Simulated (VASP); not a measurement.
# BaAlCu (BaAlCu in the AlB2 type) (P-6m2) in VASP: vibrations by perturbation theory with PBEsol

Aim: the vibrations by perturbation theory of BaAlCu (BaAlCu in the AlB2 type) with PBEsol.

Everything below comes from runs of VASP 6.6.1. Logs are shortened: lines on timing, memory, paths and dates and some standing lists are left out, and cuts for length are marked.

## (1) The cell of the first run

The structure is hexagonal, space group P-6m2 (No. 187). The conventional cell has a = 4.310 Å, b = 4.310 Å, c = 4.946 Å, α = 90.00°, β = 90.00°, γ = 120.00°. Within 4.6 Å of Ba (site symmetry -6m2) lie 6 Al at 3.51 Å and 6 Cu at 3.51 Å and 6 Ba at 4.31 Å. Al (site symmetry -6m2) has 3 Cu at 2.49 Å within 3.3 Å. Within 3.3 Å of Cu (site symmetry -6m2) lie 3 Al at 2.49 Å.

## (2) Vibrations by perturbation theory, PBEsol

Input file INCAR:

```
SYSTEM = BaAlCu
ALGO = Normal
EDIFF = 1E-8
ENCUT = 520
GGA = PS
IBRION = 8
ISIF = 2
ISMEAR = 1
LASPH = .True.
LCHARG = .False.
LREAL = .False.
LWAVE = .False.
NELM = 60
NSW = 1
PREC = Accurate
SIGMA = 0.2
```

Input file KPOINTS:

```
k-points
0
Gamma
  4 4 4
  0 0 0
```

Input file POSCAR:

```
BaAlCu
1.0
    4.3104748046     -0.0000026741      0.0000000000
   -2.1552350864      3.7329820202      0.0000000000
    0.0000000000      0.0000000000      4.9457630848
Ba Al Cu
1 1 1
Direct
    0.0000000000      0.0000000000      0.0000000000
    0.3333333333      0.6666666667      0.5000000000
    0.6666666667      0.3333333333      0.5000000000
```

Potentials or basis: VASP PAW PBE potentials, release 64 (Ba_sv, Al, Cu).

On the command line:

```sh
cat potpaw_PBE.64/Ba_sv/POTCAR potpaw_PBE.64/Al/POTCAR potpaw_PBE.64/Cu/POTCAR > POTCAR
mpirun -np 1 vasp_std > vasp.out
```

OUTCAR:

```text
SYSTEM = BaAlCu
   EDIFF = 1E-8
   ENCUT = 520
   GGA = PS
   IBRION = 8
   ISIF = 2
   ISMEAR = 1
   LASPH = .True.
   LREAL = .False.
   NELM = 60
   NSW = 1
   PREC = Accurate

 ion  position               nearest neighbor table
   1  0.000  0.000  0.000-   2 3.51   3 3.51   2 3.51   3 3.51   2 3.51   2 3.51   3 3.51   3 3.51
                             3 3.51   3 3.51   2 3.51   2 3.51
   2  0.333  0.667  0.500-   3 2.49   3 2.49   3 2.49   1 3.51   1 3.51   1 3.51   1 3.51   1 3.51
                             1 3.51
   3  0.667  0.333  0.500-   2 2.49   2 2.49   2 2.49   1 3.51   1 3.51   1 3.51   1 3.51   1 3.51
                             1 3.51

  LATTYP: Found a hexagonal cell.
 ALAT       =     4.3104748046
 C/A-ratio  =     1.1473824367

  Lattice vectors:

 A1 = (   4.3104748046,  -0.0000026741,   0.0000000000)
 A2 = (  -2.1552350864,   3.7329820202,   0.0000000000)
 A3 = (   0.0000000000,   0.0000000000,   4.9457630848)

Analysis of symmetry for initial positions (statically):
=====================================================================
 Subroutine PRICEL returns:
 Original cell was already a primitive cell.

 Routine SETGRP: Setting up the symmetry group for a
 hexagonal supercell.

 Subroutine GETGRP returns: Found 12 space group operations
 (whereof 12 operations were pure point group operations)
 out of a pool of 24 trial point group operations.

The static configuration has the point symmetry D_3h.

Analysis of symmetry for dynamics (positions and initial velocities):
=====================================================================
 Subroutine PRICEL returns:
 Original cell was already a primitive cell.

 Routine SETGRP: Setting up the symmetry group for a
 hexagonal supercell.

 Subroutine GETGRP returns: Found 12 space group operations
 (whereof 12 operations were pure point group operations)
 out of a pool of 24 trial point group operations.

The dynamic configuration has the point symmetry D_3h.

 Subroutine INISYM returns: Found 12 space group operations
 (whereof 12 operations are pure point group operations),
 and found     1 'primitive' translations

----------------------------------------------------------------------------------------

                                     Primitive cell

  volume of cell :      79.5819

  direct lattice vectors                    reciprocal lattice vectors
     4.310474805 -0.000002674  0.000000000     0.231993087  0.133941080  0.000000000
    -2.155235086  3.732982020  0.000000000     0.000000166  0.267882447  0.000000000
     0.000000000  0.000000000  4.945763085     0.000000000  0.000000000  0.202193268

  length of vectors
     4.310474805  4.310474805  4.945763085     0.267882447  0.267882447  0.202193268

  position of ions in fractional coordinates (direct lattice)
     0.000000000  0.000000000  0.000000000
     0.333333333  0.666666667  0.500000000
     0.666666667  0.333333333  0.500000000

  ion indices of the primitive-cell ions
   primitive index   ion index
                 1           1
                 2           2
                 3           3

----------------------------------------------------------------------------------------

 KPOINTS: k-points

Automatic generation of k-mesh.
 Grid dimensions read from file:
 generate k-points for:    4    4    4

 Generating k-lattice:

  Cartesian coordinates                     Fractional coordinates (reciprocal lattice)
     0.057998272  0.033485270  0.000000000     0.250000000 -0.000000000  0.000000000
     0.000000042  0.066970612  0.000000000     0.000000000  0.250000000  0.000000000
     0.000000000  0.000000000  0.050548317     0.000000000  0.000000000  0.250000000

  Length of vectors
     0.066970612  0.066970612  0.050548317

  Shift w.r.t. Gamma in fractional coordinates (k-lattice)
     0.000000000  0.000000000  0.000000000

 Subroutine IBZKPT returns following result:
 ===========================================

 Found     12 irreducible k-points:

[... 31 lines left out ...]
   NELM   =     60;   NELMIN=  2; NELMDL= -5     # of ELM steps
   EDIFF  = 0.1E-07   stopping-criterion for ELM
   LREAL  =      F    real-space projection
   EDIFFG = 0.1E-06   stopping-criterion for IOM
   NSW    =      1    number of steps for IOM
   IBRION =      8    ionic relax: 0-MD 1-quasi-New 2-CG
   NFREE  =      0    steps in history (QN), initial steepest desc. (CG)
   ISIF   =      2    stress and relaxation
   ISYM   =      2    0-nonsym 1-usesym 2-fastsym
   POTIM  = 0.5000    time-step for ionic-motion
   TEBEG  =    0.0;   TEEND  =   0.0 temperature during run
   PSTRESS=    0.0 pullay stress
   NELECT =      24.0000    total number of electrons
   NUPDOWN=      -1.0000    fix difference up-down
   EMIN   =  10.00;   EMAX   =-10.00  energy-range for DOS
   EFERMI =   0.00;   METHOD = LEGACY
   ISMEAR =     1;   SIGMA  =   0.20  broadening in eV -4-tet -1-fermi 0-gaus
   EFERMI_NEDOS =   21; number of points for ismear=-14 and -15
   IALGO  =     38    algorithm
   IMIX   =      4    mixing-type and parameters
     AMIX     =   0.40;   BMIX     =  1.00
     AMIX_MAG =   1.60;   BMIX_MAG =  1.00
  volume/ion in A,a.u.               =      26.53       179.01
  Fermi-wavevector in a.u.,A,eV,Ry     =   1.097844  2.074624 16.398569  1.205261
  Thomas-Fermi vector in A             =   2.234211
   LORBIT       =      0    0 simple, 1 ext, 2 COOP (PROOUT), +10 PAW based schemes
   GGA     = PS    functional components
   LHFCALC =     F    Hartree Fock is set to
   AEXX    =    0.0000 exact exchange contribution
   IVDW    =     0    specifies the selected vdW correction
   LEPSILON=     F    determine dielectric tensor
   LRPA    =     F    only Hartree local field effects (RPA)
 non-spin polarized calculation
 Methfessel and Paxton  Order N= 1 SIGMA  =   0.20
  energy-cutoff  :      520.00
  volume of cell :       79.58
 maximum number of plane-waves:      2162
   NGX = 17   NGY = 17   NGZ = 19

--------------------------------------- Ionic step        1  -------------------------------------------

 number of electron      23.9999999 magnetization

 Free energy of the ion-electron system (eV)
  ---------------------------------------------------
  ext. energy  EPLUGINS =         0.00000000
  ---------------------------------------------------
  free energy    TOTEN  =       -10.69085084 eV

  energy without entropy =      -10.68301278  energy(sigma->0) =      -10.68823815

 E-fermi :   3.7693     XC(G=0):  -9.4239

 val. band max:        3.7602091709   @ k =   0.2500   0.0000   0.0000
 cond. band min:       3.8087246522   @ k =   0.2500   0.2500   0.0000
 fundamental gap:      0.0485154813
 Fermi energy:         3.7693134551

 k-point     1 :       0.0000    0.0000    0.0000
  band No.  band energies     occupation
      1     -24.0191      2.00000
      2      -9.2404      2.00000
      3      -9.0564      2.00000
      4      -9.0564      2.00000
      5      -3.1092      2.00000
      6       0.4849      2.00000
[... 207 lines left out ...]
      5      -1.3637      2.00000
      6       0.3873      2.00000
[... 8 lines left out ...]
     15       8.0613      0.00000
     16       8.6359      0.00000

------------------------ aborting loop because EDIFF is reached ----------------------------------------

  FORCE on cell =-STRESS in cart. coord.  units (eV):
  Direction    XX          YY          ZZ          XY          YZ          ZX
  --------------------------------------------------------------------------------------
  -------------------------------------------------------------------------------------
  Total        0.3341565      0.3341565      0.4257997      0.0000000     -0.0000000     -0.0000000
  in kB        6.7273868      6.7273868      8.5723871      0.0000000     -0.0000000     -0.0000000
  external PRESSURE =       7.3423869 kB  Pullay stress =       0.0000000 kB

 VOLUME and BASIS-vectors are now :
 -----------------------------------------------------------------------------
  energy-cutoff  :      520.00
  volume of cell :       79.58
      direct lattice vectors                 reciprocal lattice vectors
     4.310474805 -0.000002674  0.000000000     0.231993087  0.133941080  0.000000000
    -2.155235086  3.732982020  0.000000000     0.000000166  0.267882447  0.000000000
     0.000000000  0.000000000  4.945763085     0.000000000  0.000000000  0.202193268

 POSITION                                       TOTAL-FORCE (eV/Angst)
 -----------------------------------------------------------------------------------
      0.00000      0.00000      0.00000        -0.000000      0.000000      0.000000
      0.00000      2.48865      2.47288         0.000000     -0.000000      0.000000
      2.15524      1.24433      2.47288        -0.000000      0.000000      0.000000
 -----------------------------------------------------------------------------------
    total drift:                               -0.000004      0.000002      0.000000

  FREE ENERGIE OF THE ION-ELECTRON SYSTEM (eV)
  ---------------------------------------------------
  free  energy   TOTEN  =       -10.6908508375 eV

  energy  without entropy=      -10.6830127820  energy(sigma->0) =      -10.68823815

[... ionic steps 2 to 9 ...]

--------------------------------------- Ionic step       10  -------------------------------------------

------------------------ aborting loop because EDIFF is reached ----------------------------------------

[... ionic steps 11 to 11 ...]

--------------------------------------- Ionic step       12  -------------------------------------------

 Free energy of the ion-electron system (eV)
  ---------------------------------------------------
  ---------------------------------------------------
  free energy    TOTEN  =        -0.24513703 eV

  energy without entropy =       -0.24513702

------------------------ aborting loop because EDIFF is reached ----------------------------------------

 INTERNAL STRAIN TENSOR  FOR ION    3  DIRECTION 3   (eV/Angst):
 -----------------------------------------------------------------------------
    -0.00109  0.00000 -0.00000
    -0.00000 -0.00109  0.00000
     0.00000  0.00000 -0.03599

 INTERNAL STRAIN TENSOR FOR ION    3 for displacements in x,y,z  (eV/Angst):
          X           Y           Z          XY          YZ          ZX
  --------------------------------------------------------------------------------
  x     0.00001    -0.00001    -0.00000     2.93562     0.00000     0.00000
  y     2.93562    -2.93562    -0.00000    -0.00001     0.00000     0.00000
  z     0.00000     0.00000     0.00000     0.00000    -0.00000    -0.00000

 SECOND DERIVATIVES (NOT SYMMETRIZED)
 ------------------------------------
               1X          1Y          1Z          2X          2Y          2Z          3X          3Y          3Z
  1X    -1.785313   -0.000000    0.000000    1.314690    0.000000    0.000000    0.470624    0.000000    0.000000
  1Y    -0.000000   -1.785313    0.000000    0.000000    1.314690    0.000000    0.000000    0.470624    0.000000
  1Z     0.000000    0.000000   -3.080949   -0.000000    0.000000    2.267496    0.000000   -0.000000    0.813452
  2X     1.310430    0.000000    0.000000   -4.841659   -0.000000    0.000000    3.531228    0.000000    0.000000
  2Y     0.000000    1.310430    0.000000   -0.000000   -4.841659    0.000000    0.000000    3.531228    0.000000
  2Z     0.000000    0.000000    2.270913    0.000000   -0.000000   -2.995874    0.000000    0.000000    0.724960
  3X     0.433366    0.000000    0.000000    3.496747    0.000000    0.000000   -3.930114   -0.000000    0.000000
  3Y     0.000000    0.433366    0.000000    0.000000    3.496747    0.000000   -0.000000   -3.930114    0.000000
  3Z     0.000000   -0.000000    0.822247   -0.000000    0.000000    0.754979    0.000000    0.000000   -1.577226

 Eigenvectors and eigenvalues of the dynamical matrix
 ----------------------------------------------------

   1 f  =    7.419427 THz    46.617632 2PiTHz  247.485431 cm-1    30.684269 meV
             X         Y         Z           dx          dy          dz
      0.000000  0.000000  0.000000    -0.059070   -0.053270    0.000000
      0.000002  2.488654  2.472882     0.657655    0.593085    0.000000
      2.155238  1.244326  2.472882    -0.339836   -0.306471    0.000000
[... 43 lines left out ...]
   9 f/i=    0.022937 THz     0.144116 2PiTHz    0.765091 cm-1     0.094859 meV
             X         Y         Z           dx          dy          dz
      0.000000  0.000000  0.000000    -0.637519   -0.434587   -0.000000
      0.000002  2.488654  2.472882    -0.285371   -0.194533   -0.000000
      2.155238  1.244326  2.472882    -0.441440   -0.300923   -0.000000

--------------------------------------------------------------------------------------------------------

 ELASTIC MODULI CONTR FROM IONIC RELAXATION (kBar)
 Direction    XX          YY          ZZ          XY          YZ          ZX
 --------------------------------------------------------------------------------
 XX         -47.4148     47.4148      0.0000     -0.0000      0.0000      0.0000
 YY          47.4148    -47.4148     -0.0000     -0.0000     -0.0000     -0.0000
 ZZ           0.0000     -0.0000     -0.0000      0.0000     -0.0000     -0.0000
 XY          -0.0000     -0.0000      0.0000    -47.4148     -0.0000      0.0000
 YZ           0.0000     -0.0000     -0.0000     -0.0000     -0.0000      0.0000
 ZX           0.0000     -0.0000     -0.0000      0.0000      0.0000     -0.0000
 --------------------------------------------------------------------------------
```

Wall time 2.8 min (1 thread of AMD EPYC 9R45 (Zen 5), shared host); peak memory 0.29 GiB.

What came out:

| Quantity | Value |
| --- | --- |
| Highest phonon frequency at Γ | 247 cm⁻¹ |

Phonon frequencies in cm⁻¹ (negative: imaginary):
```csv
q point,frequencies
"(0.000, 0.000, 0.000)",-1 -1 -1 89 89 93 185 247 247
```

Caveat: the k points lie up to 0.42 Å⁻¹ apart; the PAW data sets were made with another functional, which shifts forces and pressure a little; spin-orbit coupling is left out, which moves the levels of the heavy elements.
